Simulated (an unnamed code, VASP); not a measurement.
## SnPtSe3S (1T-PtSe2 under 1T-SnSSe, AA'): VASP beside the unnamed code

Wanted: the spread between two codes on one cell, functional and k mesh. Of the first pair: The structure shown is the start of the unnamed-code relaxation below; VASP solves that cell, so the two are compared at the walk's first step.

Main program and level: unnamed code; plane waves, with VASP 6.6.1 beside it; PBE with D3(BJ).

### Step 1. The starting structure

The cell holds 6 atoms: 3 Se, 1 Pt, 1 Sn and 1 S. Its edges and angles: a = 3.768 Å, b = 3.768 Å, c = 45.816 Å, α = 90.0°, β = 90.0°, γ = 120.0°. Vacuum lies along c.

### Step 2. The unnamed code: relaxation, PBE with D3(BJ)

The unnamed code runs on its default PAW (the set named soft_2) files.

The two programs are compared at the cell with which this relaxation starts, whose forces are those of its first step.

Input file input.yaml:

```yaml
crystal:
  lattice:
    - [3.7675, 0.0, 0.0]
    - [-1.88375, 3.2627507088, 0.0]
    - [0.0, 0.0, 45.8155888172]
  atoms:
    - { symbol: Se, position: [0.6666666667, 0.3333333333, 0.4190713357] }
    - { symbol: Pt, position: [0.0, 0.0, 0.4438196567] }
    - { symbol: Se, position: [0.3333333333, 0.6666666667, 0.4685679776] }
    - { symbol: Se, position: [0.6666666667, 0.3333333333, 0.536230537] }
    - { symbol: Sn, position: [0.3333333333, 0.6666666667, 0.5614063311] }
    - { symbol: S, position: [0.0, 0.0, 0.5809286643] }
  periodic: [true, true, false]
kpoints:
  mp_grid: { grid: [12, 12, 1] }
hamiltonian:
  xc: pbe
  dispersion: d3bj
scf:
  occupations: { method: fermi_dirac, width: 0.05 }
  convergence: { dr2_threshold: 1.0e-09 }
relax:
  f_tol: 0.004
  max_steps: 90
  cell: {}
output:
  write_potential: true
  write_density: true
  volumetric_format: npy
```

Launch:

```console
$ dft run input.yaml --threads 2 --pin off --max-ram 3072MiB --backend cpu --events-out ev --progress --plain --runs-dir out
```

Numbers of over 12 decimals in the logs are rounded to 6 here.

What it wrote:

```text
Warning: relax.cell: scf.convergence.dr2_threshold = 1e-9 eV is looser than the 1.97822153659e-10 eV advised for a relaxation that steers and ends on the stress (1e-10 eV for each atom of the cell: 6, times the square of relax.cell.stress_2d_tol = 0.05 N/m over 17.4 Å (the atoms' height at the walk's start and 5 Å past either face), 2.871e-2 GPa, over a crystal's default 0.05). What an SCF threshold leaves in a stress goes as its square root, and in the free energy as the threshold itself, and one threshold admits the most on a small cell: [figures from the program's tests cut] Set scf.convergence.dr2_threshold to 1.97822153659e-10 eV or tighter. [rest of the remark cut]
Engine: dft, x86_64-unknown-linux-gnu
Pseudopotentials: kind: paw
Pseudopotential: Se, paw, valence charge 16, recommended cutoff 420 eV (normal), Se.paw
Pseudopotential: Pt, paw, valence charge 18, recommended cutoff 420 eV (normal), Pt.paw
Pseudopotential: Sn, paw, valence charge 14, recommended cutoff 420 eV (normal), Sn.paw
Pseudopotential: S, paw, valence charge 6, recommended cutoff 420 eV (normal), S.paw
Functional definition: PBE
  parameter kappa = 0.804
  parameter beta = 0.066725
  exchange = pbe_x(kappa = kappa, mu = beta*pi^2/3)
  correlation = pbe_c(beta = beta)
Crystal: 6 atoms, lattice volume = 563.184 Å³
Basis set: ecut = 420 eV, 11049 PW (Γ), exchange–correlation on 54×54×640 points (8 copies of the dense FFT grid, shifted against one another)
Bands: 52, of which v1, the nominal top of the filled ones, is band 43 counted from 1 (42 counted from 0)
Symmetry: 6 space group operations
Space group: P3m1 (ITA 156), of the structure as read, at distance tolerance 8.3e-5 Å
k-points: 19 of 144 (time reversal used)
Non-local potential: Se, projectors of the file, l = 0: 2, l = 1: 2, l = 2: 3, l = 3: 1
Non-local potential: Pt, projectors of the file, l = 0: 3, l = 1: 2, l = 2: 2, l = 3: 1
Non-local potential: Sn, projectors of the file, l = 0: 2, l = 1: 2, l = 2: 2, l = 3: 2
Non-local potential: S, projectors of the file, l = 0: 2, l = 1: 2, l = 2: 2
PAW form: soft (Blöchl's): semilocal exchange-correlation on the pseudo side does not see the compensation charge
PAW one-centre angular grid: Se, 590 points (default); XC on 64 Gauss nodes
PAW one-centre angular grid: Pt, 590 points (default); XC on 64 Gauss nodes
PAW one-centre angular grid: Sn, 590 points (default); XC on 64 Gauss nodes
PAW one-centre angular grid: S, 110 points (default); XC on 64 Gauss nodes
Initial density: superposition of atomic densities (neutral atoms: chi_scale 0, normalization atom), corrected by the library's trained network
Initial wavefunctions: pseudopotential atomic-orbital guess
Functional: x = pbe(κ = 0.804, μ = 0.219515), c = pbe(β = 0.066725)
SCF iter   1: F=—  HF=-35857.637749 eV  |F-HF|=—  |Δ(HF+E_count)|=         —  Δρ=1.96e-3  dr2=4.66e-2  ethr=1.77e-3  ⟨swp⟩=17.5  Hψ=6530  notcnv=0  defer=16
preconditioner: auto → Resta (q_TF=auto, 1.995 Å⁻¹)  ε∞=1.9  [insulator: Δε(μ)=0.936 eV  Ē_g=10.236 eV  σ=0.050 eV  W_gap=1.00  n_scr=70 (ndim 8)  ℏωp=9.6 eV  f_vac=0.761  D(μ)=0.00/eV (n_scr^D=0)  ε∞_Penn≈1.9  vacuum switching on, ρ_ref=7.6e-3 e/Å³]
SCF iter   2: F=—  HF=-35857.633806 eV  |F-HF|=—  |Δ(HF+E_count)|=   3.94e-3  Δρ=1.04e-3  dr2=3.10e-2  ethr=5.42e-5  ⟨swp⟩=3.9  Hψ=2473  notcnv=0  defer=49
SCF iter   3: F=—  HF=-35857.631919 eV  |F-HF|=—  |Δ(HF+E_count)|=   1.89e-3  Δρ=6.71e-4  dr2=1.67e-2  ethr=3.61e-5  ⟨swp⟩=3.2  Hψ=1631  notcnv=0  defer=49
SCF iter   4: F=—  HF=-35857.630722 eV  |F-HF|=—  |Δ(HF+E_count)|=   1.20e-3  Δρ=3.52e-4  dr2=2.98e-3  ethr=1.94e-5  ⟨swp⟩=2.8  Hψ=1479  notcnv=0  defer=49
SCF iter   5: F=—  HF=-35857.630523 eV  |F-HF|=—  |Δ(HF+E_count)|=   1.98e-4  Δρ=1.70e-4  dr2=2.21e-4  ethr=3.46e-6  ⟨swp⟩=2.7  Hψ=1356  notcnv=0  defer=49
SCF iter   6: F=—  HF=-35857.630695 eV  |F-HF|=—  |Δ(HF+E_count)|=   1.72e-4  Δρ=6.29e-5  dr2=1.64e-5  ethr=2.57e-7  ⟨swp⟩=3.2  Hψ=2004  notcnv=0  defer=49
SCF iter   7: F=—  HF=-35857.630697 eV  |F-HF|=—  |Δ(HF+E_count)|=   1.27e-6  Δρ=1.99e-5  dr2=2.32e-6  ethr=1.91e-8  ⟨swp⟩=3.1  Hψ=1980  notcnv=0  defer=49
SCF iter   8: F=—  HF=-35857.630796 eV  |F-HF|=—  |Δ(HF+E_count)|=   9.93e-5  Δρ=8.40e-6  dr2=4.71e-7  ethr=2.70e-9  ⟨swp⟩=3.0  Hψ=1786  notcnv=0  defer=49
[...]
preconditioner: auto → LDOS  [insulator: Δε(μ)=0.214 eV  Ē_g=9.396 eV  σ=0.050 eV  W_gap=0.74  n_scr=70 (ndim 8)  ℏωp=9.7 eV  f_vac=0.741  D(μ)=0.36/eV (n_scr^D=4)  ε∞_Penn≈2.1  β→1.0]
SCF iter   2: F=—  HF=-35860.657663 eV  |F-HF|=—  |Δ(HF+E_count)|=   7.64e-5  Δρ=3.51e-6  dr2=6.54e-8  ethr=1.33e-10  ⟨swp⟩=5.5  Hψ=3439  notcnv=0
SCF iter   3: F=—  HF=-35860.657663 eV  |F-HF|=—  |Δ(HF+E_count)|=   1.76e-8  Δρ=2.81e-6  dr2=9.66e-8  ethr=7.61e-11  ⟨swp⟩=2.9  Hψ=1900  notcnv=0
SCF iter   4: F=—  HF=-35860.657663 eV  |F-HF|=—  |Δ(HF+E_count)|=   1.18e-8  Δρ=5.87e-7  dr2=4.02e-9  ethr=7.61e-11  ⟨swp⟩=2.9  Hψ=1528  notcnv=0
SCF iter   5: F=—  HF=-35860.657663 eV  |F-HF|=—  |Δ(HF+E_count)|=  2.40e-10  Δρ=3.73e-7  dr2=5.95e-9  ethr=4.68e-12  ⟨swp⟩=4.4  Hψ=2393  notcnv=0
SCF iter   6: F=-35860.657663 eV  HF=-35860.657663 eV  |F-HF|=2.76e-10  |Δ(HF+E_count)|=  1.31e-10  Δρ=1.84e-7  dr2=4.28e-10  ethr=1.16e-12  ⟨swp⟩=14.4  Hψ=7909  notcnv=0
SCF 9 converged in 6 iterations: F = -35860.657663 eV  dr2 = 4.28e-10
relax step   9: F+E_penalty+E_count = -35860.65766256 eV  Δ(F+E_penalty+E_count) = +4.481e-4 eV  max|allowed force component| = 5.274e-4 eV/Å  Δτ_max = 0.0000 Å  P = -0.020 N/m  Ω = 554.856 Å³  fix = [c, alpha, beta]  reactions: c -0.000 N/m  stress off target by 1.98e-2 N/m on what of the cell is left free  SCF on the basis re-selected at this cell (its energy is not comparable with the rows above)  (6 SCF iters)
basis re-selected at this cell: Δ(F+E_penalty+E_count) = +4.481e-4 eV, ΔP = -0.023 N/m vs the last step (what re-selecting the basis moved, of the pressure what is left beyond the Pulay correction that the steps carried, after the strain that the cell walked since its last selection, with what the two solves' SCF thresholds leave and, on support functions, any second-order correction that the steps lacked; it is no measure of the basis error at this ecutwfc). The dense FFT grid was sized anew with the basis: this SCF ran on 25×25×320 points, the steps before it on 27×27×320, so part of this shift can come from that change (see relax.cell in the input reference). [rest of the remark cut]
WARN: The output density's exchange-correlation potential varies sharply where the density is thin. Do not read a vacuum level from v_tot or v_xc, or from such a field of the output density. On a cell that repeats whose density bears no net charge and no dipole along the vacuum's axis use v_es (v_loc + v_h of the components); under efield.dipole_correction with no amplitude use v_es + v_field, which holds any externa [...]
SCF converged after 6 iterations
Free energy (F): -35860.657663 eV
Harris-Foulkes:  -35860.657663 eV  (|F-HF|=2.76e-10)
Internal energy: -35860.653919 eV  (E = F + TS)
E sigma→0 (E₀):  -35860.655791 eV
Entropy (-TS):   -0.003743 eV (-0.624 meV/atom)
Fermi energy:    -5.410325 eV
--- Per-component energies (eV) ---
  E_band       = -2837.880651
  E_kinetic    = 1285.827053
  E_local      = -464678.222439  (includes V_loc(G=0)·N_el)
  E_nonlocal   = -1588.630255
  E_hartree    = 231462.272782
  E_xc         = -1052.158905
  E_vxc        = -778.804430  (∫ρ·V_xc dr)
  E_paw        = -19930.986218  (= ΣΔE_a)
  E_vpaw       = -2.593099  (= ΣTr[D̂ρ^β])
  E_aug_tail   = -0.001608  (compensation charges beyond the density's cutoff)
  E_ewald      = 218643.240020
  E_disp       = -1.994349  (pairwise vdW)
  E_smearing   = -0.003743  (= −TS)
  E_closure    = 0.000000  (closes the sum)
  Σ components = -35860.657663   (vs F -35860.657663, Δ=0.00e0)
--- Forces (eV/Å), atoms counted from 1 ---
  atom   1  Se     0.00000000     0.00000000    -0.00008753
  atom   2  Pt    -0.00000000     0.00000000    -0.00052768
  atom   3  Se    -0.00000000    -0.00000000    -0.00002983
  atom   4  Se     0.00000000     0.00000000     0.00010593
  atom   5  Sn     0.00000000     0.00000000     0.00022071
  atom   6  S      0.00000000    -0.00000000     0.00031673
  max |Σ_I F_I| component: 1.67e-6 eV/Å
--- 2D stress c σ (N/m, compression-positive) ---
       -0.019850      -0.000000      -0.000000
       -0.000000      -0.019850      -0.000000
       -0.000000      -0.000000      -0.000000
  P = ½ c Tr σ = -0.0198 N/m
--- Band table (eV; the first three rows and the last of 19) ---
  k-point 0: bands = [... 39 lower, -6.3115, -6.1146, -5.8562, -5.8562, -4.1650, -2.8880, -2.8880, -2.8397, ... 5 higher]
  k-point 1: bands = [... 39 lower, -6.3249, -6.0158, -5.8506, -5.7262, -3.9585, -3.3362, -2.9991, -2.4304, ... 5 higher]
  k-point 2: bands = [... 39 lower, -6.3984, -6.0418, -5.9152, -5.5751, -4.2560, -3.7225, -3.1996, -2.0167, ... 5 higher]
  k-point 18: bands = [... 39 lower, -7.3544, -7.2502, -6.8454, -6.7236, -4.4670, -3.8979, -3.7280, -1.0825, ... 5 higher]
  the weakly bound empty levels are not read free of the cell's end (no_gap_told)
--- Relaxed structure (8 steps of the walk, 8 accepted, 1 SCFs on fresh bases) ---
  F+E_penalty+E_count = -35860.65766256 eV   max|allowed force component| = 5.274e-4 eV/Å   (the final SCF, on the basis selected at the relaxed cell)
  cell:  # Å, volume = 554.8555 Å³
    - [3.739538, 0.0, 0]
    - [-1.869769, 3.238535, 0]
    - [0, 0, 45.8155888172]
  atoms:
    - { symbol: Se, position: [0.666667, 0.333333, 0.411745] }
    - { symbol: Pt, position: [0, 0, 0.440432] }
    - { symbol: Se, position: [0.333333, 0.666667, 0.468590] }
    - { symbol: Se, position: [0.666667, 0.333333, 0.528793] }
    - { symbol: Sn, position: [0.333333, 0.666667, 0.564299] }
    - { symbol: S, position: [0, 0, 0.596166] }
```

Wall time 9.9 min (2 threads of Intel Xeon at 2.50GHz (Skylake/Cascade Lake), shared host); peak memory 1.1 GiB.

### Step 3. VASP: single point, PBE with D3(BJ), start cell, pair 1

The same cell, functional, mesh and smearing now go to VASP, with its own data sets.

Lines of VASP's logs that name or quote its potential files are left out.

Input file INCAR:

```
SYSTEM = SnPtSe3S
PREC = Accurate
ENCUT = 400
EDIFF = 1E-06
NELM = 120
ISMEAR = -1
SIGMA = 0.05
LREAL = .FALSE.
ALGO = Normal
GGA = PE
IVDW = 12
NBANDS = 30
LASPH = .TRUE.
LORBIT = 11
LWAVE = .FALSE.
LCHARG = .FALSE.
ISIF = 2
LDIPOL = .TRUE.
IDIPOL = 3
DIPOL = 0.5 0.5 0.502
LVHAR = .TRUE.
GGA_COMPAT = .FALSE.
EFERMI = MIDGAP
NELMDL = -8
KPAR = 2
```

Input file POSCAR:

```
SnPtSe3S
1.0
    3.7675000000      0.0000000000      0.0000000000
   -1.8837500000      3.2627510000      0.0000000000
    0.0000000000      0.0000000000     45.8155890000
Se Pt Sn S
3 1 1 1
Direct
    0.6666667177      0.3333334355      0.4190713340
    0.3333332823      0.6666665645      0.4685679802
    0.6666667177      0.3333334355      0.5362305393
    0.0000000000      0.0000000000      0.4438196571
    0.3333332823      0.6666665645      0.5614063370
    0.0000000000      0.0000000000      0.5809286660
```

Input file KPOINTS:

```
Automatic mesh
0
Gamma
12 12 1
0 0 0
```

The projector-augmented-wave data sets are Se, Pt, Sn_d and S (PBE family, release 64).

Launch:

```console
$ mpirun -np 2 vasp_std
```

What it wrote:

```text
[banner, memory and clock lines left out]
running    2 mpi-ranks, on    1 nodes
 distrk:  each k-point on    1 cores,    2 groups
 distr:  one band on    1 cores,    1 groups

 POSCAR found type information on POSCAR SePtSnS
 POSCAR found :  4 types and       6 ions
 LDA part: xc-table for (Slater+PW92), standard interpolation
 POSCAR, INCAR and KPOINTS ok, starting setup
 FFT: planning ... GRIDC
 FFT: planning ... GRID_SOFT
 FFT: planning ... GRID
 WAVECAR not read
 entering main loop
       N       E                     dE             d eps       ncg     rms          rms(c)
DAV:   1     0.382115157233E+03    0.38212E+03   -0.16095E+04  1324   0.100E+03
DAV:   2     0.260817791265E+02   -0.35603E+03   -0.34411E+03  1604   0.233E+02
DAV:   3    -0.234182323893E+02   -0.49500E+02   -0.48654E+02  1448   0.105E+02
DAV:   4    -0.250822837017E+02   -0.16641E+01   -0.16363E+01  1422   0.231E+01
DAV:   5    -0.251374631549E+02   -0.55179E-01   -0.55093E-01  1580   0.382E+00
DAV:   6    -0.251392293401E+02   -0.17662E-02   -0.17657E-02  1604   0.642E-01
DAV:   7    -0.251392773700E+02   -0.48030E-04   -0.48022E-04  1644   0.959E-02
DAV:   8    -0.251392787601E+02   -0.13901E-05   -0.13904E-05  1512   0.144E-02    0.184E+01
DAV:   9    -0.238339548532E+02    0.13053E+01   -0.51672E+00  1320   0.204E+01    0.113E+01
DAV:  10    -0.237350897658E+02    0.98865E-01   -0.23900E+00  1286   0.118E+01    0.457E+00
DAV:  11    -0.236114519819E+02    0.12364E+00   -0.29903E-01  1352   0.478E+00    0.112E+00
DAV:  12    -0.236059747224E+02    0.54773E-02   -0.82907E-02  1354   0.205E+00    0.497E-01
DAV:  13    -0.236042023267E+02    0.17724E-02   -0.12651E-02  1338   0.809E-01    0.265E-01
DAV:  14    -0.236043466246E+02   -0.14430E-03   -0.10622E-03  1610   0.263E-01    0.124E-01
[...]
DAV:  21    -0.236045705923E+02   -0.39991E-04   -0.25530E-06  1082   0.473E-03    0.316E-03
DAV:  22    -0.236045788744E+02   -0.82821E-05   -0.19034E-07   894   0.205E-03    0.192E-03
DAV:  23    -0.236045913809E+02   -0.12507E-04   -0.84130E-07   922   0.223E-03    0.700E-04
DAV:  24    -0.236045950417E+02   -0.36608E-05   -0.85032E-08   894   0.135E-03    0.419E-04
DAV:  25    -0.236045977551E+02   -0.27134E-05   -0.50960E-08   846   0.900E-04    0.306E-04
DAV:  26    -0.236045998913E+02   -0.21362E-05   -0.28588E-08   876   0.592E-04    0.176E-04
DAV:  27    -0.236046012879E+02   -0.13966E-05   -0.28602E-08   816   0.462E-04    0.127E-04
DAV:  28    -0.236046018048E+02   -0.51686E-06   -0.12487E-08   828   0.361E-04
   1 F= -.25662672E+02 E0= -.25662665E+02  d E =-.134904E-04
```

(Continued in part 2 of 2.)

[Lines on the potential files, build, host, timing and source positions are cut from VASP's logs without a mark.]

[Logs are printed without paths, hosts, clocks, repeated set-up lines and the standing remarks that a program may print on its own settings, such as how far it seeks lower states.]

[Hosts, paths, dates, database ids (printed as entryN), source tags and the programs' standing remarks are cut or masked in the printed files.]

[VASP runs that did not converge can be left out without a line of their own.]
